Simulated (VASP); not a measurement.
## GaS (relaxed from the beta-GaS structure, space group P6_3/mmc): computed properties

All values below come from PBEsol GGA, VASP's PBE PAW potentials (set 64) (plane waves; VASP).

- space group = P6_3/mmc (194)
- cell = a = 3.5630 Å, b = 3.5630 Å, c = 15.7051 Å, α = 90.00°, β = 90.00°, γ = 120.00°
- volume per atom = 21.58 Å^3/atom
- band gap (over mesh and band path) = 1.62 eV
- smallest direct gap (over mesh and band path) = 1.83 eV
- band-edge character = indirect, Γ to M
- density = 3.92 g/cm³
- optical Γ-point spectrum = 18 (×2), 34, 68 (×2), 70 (×2), 179, 182, 285 (×2), 286 (×2), 290 (×2), 290 (×2), 321, 336, 361, 361 cm⁻¹

```cif
data_Ga4S4
_chemical_formula_sum 'Ga4 S4'
_space_group_name_H-M_alt 'P63/mmc'
_space_group_IT_number 194
_space_group_name_Hall '-P 6c 2c'
_cell_length_a 3.56297
_cell_length_b 3.56297
_cell_length_c 15.70511
_cell_angle_alpha 90.000
_cell_angle_beta 90.000
_cell_angle_gamma 120.000
loop_
_atom_site_label
_atom_site_type_symbol
_atom_site_symmetry_multiplicity
_atom_site_Wyckoff_symbol
_atom_site_fract_x
_atom_site_fract_y
_atom_site_fract_z
_atom_site_occupancy
Ga1 Ga 4 f 0.33333 0.66667 0.17253 1
S1 S 4 f 0.66667 0.33333 0.10334 1
```

Without a dispersion term in the relaxation, distances and binding between the weakly bound layers, chains or molecules are unreliable, and so is what depends on them.

Beta-GaS (P6_3/mmc) is the known layered phase of GaS. The structure was relaxed first. Symmetry was kept, so distortions that lower it aren't found.
